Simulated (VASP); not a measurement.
# AlHBrClO: constrained RPA: how the levels kept from screening move one pair's Coulomb integrals

AlHBrClO, molecule in box, 5 atoms in the cell. PBE, constrained RPA for the effective Coulomb interaction; PAW potentials O_GW, Al_GW, Cl_GW, Br_GW, H_GW (PBE set).

Room added around the molecule (Å): 8; Target states: HOMO and LUMO; Empty bands asked for: 393; Cutoff of the response function (eV): 80.

## Input

INCAR.step1:
```
SYSTEM = AlHBrClO
ENCUT = 420
PREC = Accurate
ISMEAR = -1
SIGMA = 0.02
LASPH = .True.
EDIFF = 1E-7
GGA = PE
ALGO = Normal
NELM = 150
LWAVE = .True.
LCHARG = .False.
```

INCAR.step2, as INCAR.step1 but for:
```
- NELM = 150
+ NELM = 40
+ NELMIN = 12
+ NBANDS = 405
+ LOPTICS = .True.
```

INCAR.step3:
```
SYSTEM = AlHBrClO
ENCUT = 420
PREC = Accurate
ISMEAR = -1
SIGMA = 0.02
LASPH = .True.
GGA = PE
ALGO = CRPA
NBANDS = 408
ENCUTGW = 80
PRECFOCK = Fast
LOCALIZED_BASIS = BLOCH
LWAVE = .False.
LCHARG = .False.
NTARGET_STATES = 12 13
```

INCAR.step4, as INCAR.step3 but for:
```
+ NCRPA_BANDS = 12 13
```

INCAR.step5 to INCAR.step6 change the same tag again: NCRPA_BANDS = 11 12 13 14, 10 11 12 13 14 15.

KPOINTS:
```
k-points
0
Gamma
  1 1 1
```

POSCAR:
```
AlHBrClO
1.0
   10.2100000000      0.0000000000      0.0000000000
    0.0000000000     11.7100000000      0.0000000000
    0.0000000000      0.0000000000     10.9200000000
O Al Cl Br H
1 1 1 1 1
Direct
    0.5592066500      0.5989069100      0.5383241700
    0.5246327100      0.4602818100      0.5168406500
    0.6082860000      0.3417506400      0.6338919400
    0.3917140000      0.4026216900      0.3661080600
    0.5241430000      0.6582493600      0.4878754600
```

Commands (each step's output is kept before the next begins):
```
cat potpaw_PBE.64/O_GW/POTCAR potpaw_PBE.64/Al_GW/POTCAR potpaw_PBE.64/Cl_GW/POTCAR potpaw_PBE.64/Br_GW/POTCAR potpaw_PBE.64/H_GW/POTCAR > POTCAR
cp INCAR.step1 INCAR
mpirun -np 4 vasp_std > vasp.out
cp INCAR.step2 INCAR
mpirun -np 4 vasp_std > vasp.out
cp INCAR.step3 INCAR
mpirun -np 4 vasp_std > vasp.out
rm WFULL*.tmp
cp INCAR.step4 INCAR
mpirun -np 4 vasp_std > vasp.out
rm WFULL*.tmp
cp INCAR.step5 INCAR
mpirun -np 4 vasp_std > vasp.out
rm WFULL*.tmp
cp INCAR.step6 INCAR
mpirun -np 4 vasp_std > vasp.out
```

## Result

- Smallest screened Coulomb mean in the table (eV): 5.78
- Largest (eV): 5.82

The same integrals with different levels kept from screening:

| Transitions left out of the screening | Number of target states | Screened Coulomb mean (eV) | Screened exchange between states (eV) | Bare exchange between states (eV) |
|---|---|---|---|---|
| nothing | 2 | 5.78 | 0.10 | 0.15 |
| HOMO and LUMO (bands 12 to 13) | 2 | 5.78 | 0.10 | 0.15 |
| HOMO-1 to LUMO+1 (bands 11 to 14) | 2 | 5.80 | 0.10 | 0.15 |
| HOMO-2 to LUMO+2 (bands 10 to 15) | 2 | 5.82 | 0.11 | 0.15 |

Target levels:

| Band | Energy (eV) | Occupation |
|---|---|---|
| 12 | -7.00 | 1.00 |
| 13 | -1.68 | 0.00 |

VASP 6.6.1 took 241 s on 4 cores (AMD EPYC 9R14 (Zen 4)), a shared host.
